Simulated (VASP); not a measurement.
All values below come from PBE GGA, VASP's PBE PAW potentials (set 64) (plane waves; VASP).

VASP ran on this input.

File KPOINTS:
```
kpoints
0
G
  7 7 7
```

### INCAR
```
ALGO = Normal
EDIFF = 1E-6
ENCUT = 400
GGA = PE
ISIF = 2
ISMEAR = -1
LASPH = .True.
LCHARG = .False.
LREAL = .False.
LWAVE = .False.
NELM = 100
PREC = Accurate
SIGMA = 0.05
SYSTEM = Be2C
```

File POSCAR:
```
Be2C
1
    0.0000000000     2.1266000000     2.1266000000
    2.1266000000     0.0000000000     2.1266000000
    2.1266000000     2.1266000000     0.0000000000
Be C
2 1
Direct
  0.2500000000   0.2500000000   0.2500000000
  0.7500000000   0.7500000000   0.7500000000
  0.0000000000   0.0000000000   0.0000000000
```

POTCAR, in this order: Be C (PBE.64 set). Program: vasp_std.

At this cut-off the stress carries a Pulay error, which pulls relaxed volumes low.

Q: What does the run give for the energy per atom (σ→0), pressure?

A: 
```json
{
 "energy per atom (σ→0)": "-5.806 eV/atom",
 "pressure": "10.79 GPa"
}
```

File OSZICAR:
```
...
DAV:   6    -0.174967237580E+02    0.10809E+01   -0.39920E+00   328   0.114E+01    0.231E+00
DAV:   7    -0.174275492572E+02    0.69175E-01   -0.19157E-01   456   0.348E+00    0.132E+00
DAV:   8    -0.174176786469E+02    0.98706E-02   -0.10507E-02   336   0.154E+00    0.140E-01
DAV:   9    -0.174177166002E+02   -0.37953E-04   -0.53569E-05   512   0.686E-02    0.108E-01
DAV:  10    -0.174177511638E+02   -0.34564E-04   -0.10727E-04   328   0.958E-02    0.100E-02
DAV:  11    -0.174177484760E+02    0.26878E-05   -0.26667E-05   352   0.295E-02    0.281E-03
DAV:  12    -0.174177483063E+02    0.16968E-06   -0.96194E-07   192   0.859E-03
   1 F= -.17417748E+02 E0= -.17417748E+02  d E =-.255277E-07
```

The structure is a typed Be2C crystal (Fm-3m). The cell was not relaxed at this level: its lattice was scaled by 0.98 before the run, which makes its volume 5.9 % smaller than that of the unscaled typed cell.
